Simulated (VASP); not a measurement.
# ZrGa2Se2Br2 in VASP: single point with PBE

Aim: the single point of ZrGa2Se2Br2 with PBE.

Everything below comes from runs of VASP 6.6.1. Logs are shortened: lines on timing, memory, paths and dates and some standing lists are left out, and cuts for length are marked.

### Step 1. The cell of the first run

The cell holds a slab with vacuum, 7 atoms: a = 3.659 Å, b = 3.659 Å, c = 29.642 Å, α = 90.00°, β = 90.00°, γ = 120.00°.

### Step 2. Single point, PBE, non-collinear spin, zero start, spin-orbit coupling

INCAR reads:

```
SYSTEM = ZrGa2Se2Br2
PREC = Accurate
ENCUT = 520
EDIFF = 1E-6
ISMEAR = -1
SIGMA = 0.05
LREAL = .False.
LASPH = .True.
NELM = 150
ALGO = Normal
ISIF = 2
LWAVE = .False.
LCHARG = .False.
LNONCOLLINEAR = .True.
MAGMOM = 0 0 0 0 0 0 0 0 0 0 0 0 0 0 0 0 0 0 0 0 0
LORBIT = 11
LSORBIT = .True.
GGA_COMPAT = .False.
LORBMOM = .True.
LMAXMIX = 4
LDIPOL = .True.
IDIPOL = 3
DIPOL = 0.5 0.5 0.506
GGA = PE
NBANDS = 81
KPAR = 4
```

KPOINTS reads:

```
regular mesh
0
Gamma
  12 12 1
  0 0 0
```

POSCAR reads:

```
ZrGa2Se2Br2
1.0
    3.6589317910      0.0000000000      0.0000000000
   -1.8294658955      3.1687278817      0.0000000000
    0.0000000000      0.0000000000     29.6416350967
Br Zr Se Ga
2 1 2 2
Direct
    0.3333333333      0.6666666667      0.3036269751
    0.3333333333      0.6666666667      0.4234819673
    0.0000000000      0.0000000000      0.3636742522
    0.0000000000      0.0000000000      0.5309954356
    0.0000000000      0.0000000000      0.6963730249
    0.3333333333      0.6666666667      0.5725202372
    0.3333333333      0.6666666667      0.6548050457
```

Potentials or basis: VASP PAW PBE potentials, release 64 (Br, Zr_sv, Se, Ga_d).

Launch:

```
$ cat potpaw_PBE.64/Br/POTCAR potpaw_PBE.64/Zr_sv/POTCAR potpaw_PBE.64/Se/POTCAR potpaw_PBE.64/Ga_d/POTCAR > POTCAR
$ mpirun -np 4 vasp_ncl > vasp.out
```

OUTCAR:

```text
SYSTEM = ZrGa2Se2Br2
   PREC = Accurate
   ENCUT = 520
   EDIFF = 1E-6
   ISMEAR = -1
   LREAL = .False.
   LASPH = .True.
   NELM = 150
   ISIF = 2
   LNONCOLLINEAR = .True.
   LORBIT = 11
   LSORBIT = .True.
   GGA = PE

 ion  position               nearest neighbor table
   1  0.333  0.667  0.304-   3 2.76   3 2.76   3 2.76
   2  0.333  0.667  0.423-   3 2.76   3 2.76   3 2.76
   3  0.000  0.000  0.364-   2 2.76   2 2.76   2 2.76   1 2.76   1 2.76   1 2.76
   4  0.000  0.000  0.531-   6 2.44   6 2.44   6 2.44
   5  0.000  0.000  0.696-   7 2.45   7 2.45   7 2.45
   6  0.333  0.667  0.573-   7 2.44   4 2.44   4 2.44   4 2.44
   7  0.333  0.667  0.655-   6 2.44   5 2.45   5 2.45   5 2.45

  LATTYP: Found a hexagonal cell.
 ALAT       =     3.6589317910
 C/A-ratio  =     8.1011718146

  Lattice vectors:

 A1 = (   3.6589317910,   0.0000000000,   0.0000000000)
 A2 = (  -1.8294658955,   3.1687278817,   0.0000000000)
 A3 = (   0.0000000000,   0.0000000000,  29.6416350967)

Analysis of symmetry for initial positions (statically):
=====================================================================
 Subroutine PRICEL returns:
 Original cell was already a primitive cell.

 Routine SETGRP: Setting up the symmetry group for a
 hexagonal supercell.

 Subroutine GETGRP returns: Found  6 space group operations
 (whereof  6 operations were pure point group operations)
 out of a pool of 24 trial point group operations.

The static configuration has the point symmetry C_3v.

Analysis of symmetry for dynamics (positions and initial velocities):
=====================================================================
 Subroutine PRICEL returns:
 Original cell was already a primitive cell.

 Routine SETGRP: Setting up the symmetry group for a
 hexagonal supercell.

 Subroutine GETGRP returns: Found  6 space group operations
 (whereof  6 operations were pure point group operations)
 out of a pool of 24 trial point group operations.

The dynamic configuration has the point symmetry C_3v.

Analysis of structural, dynamic, and magnetic symmetry:
=====================================================================
 Subroutine PRICEL returns:
 Original cell was already a primitive cell.

 Routine SETGRP: Setting up the symmetry group for a
 hexagonal supercell.

 Subroutine GETGRP returns: Found  6 space group operations
 (whereof  6 operations were pure point group operations)
 out of a pool of 24 trial point group operations.

The overall configuration has the point symmetry C_3v.

 Subroutine INISYM returns: Found  6 space group operations
 (whereof  6 operations are pure point group operations),
[... 2120 lines left out ...]
           -0.000   0.000  -0.000

 orbital moment (y)

 # of ion     p       d       tot
 ----------------------------------------
  1        -0.000  -0.000  -0.000
  2         0.000   0.000   0.000
  3         0.000  -0.000  -0.000
  4         0.000   0.000   0.000
  5        -0.000  -0.000  -0.000
  6        -0.000  -0.000  -0.000
  7         0.000   0.000   0.000
 ----------------------------------------
           -0.000  -0.000  -0.000

 orbital moment (z)

 # of ion     p       d       tot
 ----------------------------------------
  1         0.000  -0.000  -0.000
  2         0.000  -0.000  -0.000
  3         0.000  -0.000  -0.000
  4         0.000  -0.000  -0.000
  5         0.000  -0.000  -0.000
  6         0.000   0.000   0.000
  7         0.000   0.000   0.000
 ----------------------------------------
            0.000  -0.000  -0.000

 Spin-Orbit-Coupling matrix elements

 Ion:    1  E_soc:     -0.0530449
 l=   1
     0.0000000    -0.0087967    -0.0089391
    -0.0087967     0.0000000    -0.0087967
    -0.0089391    -0.0087967     0.0000000
 l=   2
     0.0000000     0.0000013     0.0000000     0.0000013    -0.0000007
     0.0000013     0.0000000     0.0000008     0.0000042     0.0000013
     0.0000000     0.0000008     0.0000000     0.0000008     0.0000000
     0.0000013     0.0000042     0.0000008     0.0000000     0.0000013
    -0.0000007     0.0000013     0.0000000     0.0000013     0.0000000
 l=   3
     0.0000000     0.0000000     0.0000000     0.0000000     0.0000000     0.0000000     0.0000000
     0.0000000     0.0000000     0.0000000     0.0000000     0.0000000     0.0000000     0.0000000
     0.0000000     0.0000000     0.0000000     0.0000000     0.0000000     0.0000000     0.0000000
     0.0000000     0.0000000     0.0000000     0.0000000     0.0000000     0.0000000     0.0000000
[... 109 lines left out ...]
 l=   2
     0.0000000    -0.0001639     0.0000000    -0.0001639    -0.0006664
    -0.0001639     0.0000000    -0.0005116    -0.0001612    -0.0001639
     0.0000000    -0.0005116     0.0000000    -0.0005116     0.0000000
    -0.0001639    -0.0001612    -0.0005116     0.0000000    -0.0001639
    -0.0006664    -0.0001639     0.0000000    -0.0001639     0.0000000
 l=   3
     0.0000000     0.0000000     0.0000000     0.0000000     0.0000000     0.0000000     0.0000000
     0.0000000     0.0000000     0.0000000     0.0000000     0.0000000     0.0000000     0.0000000
     0.0000000     0.0000000     0.0000000     0.0000000     0.0000000     0.0000000     0.0000000
     0.0000000     0.0000000     0.0000000     0.0000000     0.0000000     0.0000000     0.0000000
     0.0000000     0.0000000     0.0000000     0.0000000     0.0000000     0.0000000     0.0000000
     0.0000000     0.0000000     0.0000000     0.0000000     0.0000000     0.0000000     0.0000000
     0.0000000     0.0000000     0.0000000     0.0000000     0.0000000     0.0000000     0.0000000

 total charge

# of ion       s       p       d       tot
------------------------------------------
    1        1.610   3.250   0.035   4.896
    2        1.612   3.248   0.037   4.897
    3        2.116   5.964   1.637   9.718
    4        1.471   2.371   0.034   3.877
    5        1.470   2.370   0.033   3.873
    6        0.894   0.768   9.999  11.661
    7        0.893   0.768   9.999  11.659
--------------------------------------------------
tot         10.067  18.738  21.776  50.581

 magnetization (x)

# of ion       s       p       d       tot
------------------------------------------
    1        0.000   0.000   0.000   0.000
    2        0.000  -0.000   0.000  -0.000
    3        0.000   0.000   0.000   0.000
    4        0.000   0.000   0.000   0.000
    5        0.000   0.000   0.000   0.000
    6        0.000   0.000   0.000   0.000
    7        0.000   0.000  -0.000   0.000
--------------------------------------------------
tot          0.000  -0.000  -0.000  -0.000

 magnetization (y)

# of ion       s       p       d       tot
------------------------------------------
    1        0.000  -0.000  -0.000  -0.000
    2        0.000   0.000  -0.000  -0.000
    3        0.000  -0.000   0.000  -0.000
    4        0.000   0.000  -0.000  -0.000
    5        0.000   0.000   0.000   0.000
    6        0.000   0.000   0.000   0.000
    7        0.000   0.000   0.000   0.000
--------------------------------------------------
tot          0.000  -0.000  -0.000  -0.000

 magnetization (z)

# of ion       s       p       d       tot
------------------------------------------
    1       -0.000   0.000   0.000  -0.000
    2       -0.000  -0.000   0.000  -0.000
    3        0.000   0.000  -0.000   0.000
    4        0.000   0.000  -0.000   0.000
    5        0.000   0.000   0.000   0.000
    6        0.000  -0.000  -0.000   0.000
    7       -0.000  -0.000  -0.000  -0.000
--------------------------------------------------
tot         -0.000  -0.000  -0.000  -0.000
```

Run time: 30 min. Hardware: 4 MPI ranks of Intel Xeon Platinum 8488C (Sapphire Rapids), shared host; peak memory 2.1 GiB.

What came out:

| Property | Result |
| --- | --- |
| Free energy | -30.8828 eV |
| Largest force | 0.125 eV/Å |
| Net moment | 0.00 μB per cell |
| Valence electrons inside the program's atomic spheres | Br 4.90; Zr 9.72; Se 3.88, 3.87; Ga 11.66 |

Forces on the atoms (eV/Å):
```
Br   0.000  0.000 -0.100
Br   0.000  0.000 -0.005
Zr   0.000  0.000 -0.056
Se   0.000  0.000 -0.022
Se   0.000  0.000  0.125
Ga   0.000  0.000  0.020
Ga   0.000  0.000  0.038
```

Moments on the atoms (μB; x, y, z):
```
Br  0.00 0.00 0.00
Br  0.00 0.00 0.00
Zr  0.00 0.00 0.00
Se  0.00 0.00 0.00
Se  0.00 0.00 0.00
Ga  0.00 0.00 0.00
Ga  0.00 0.00 0.00
```
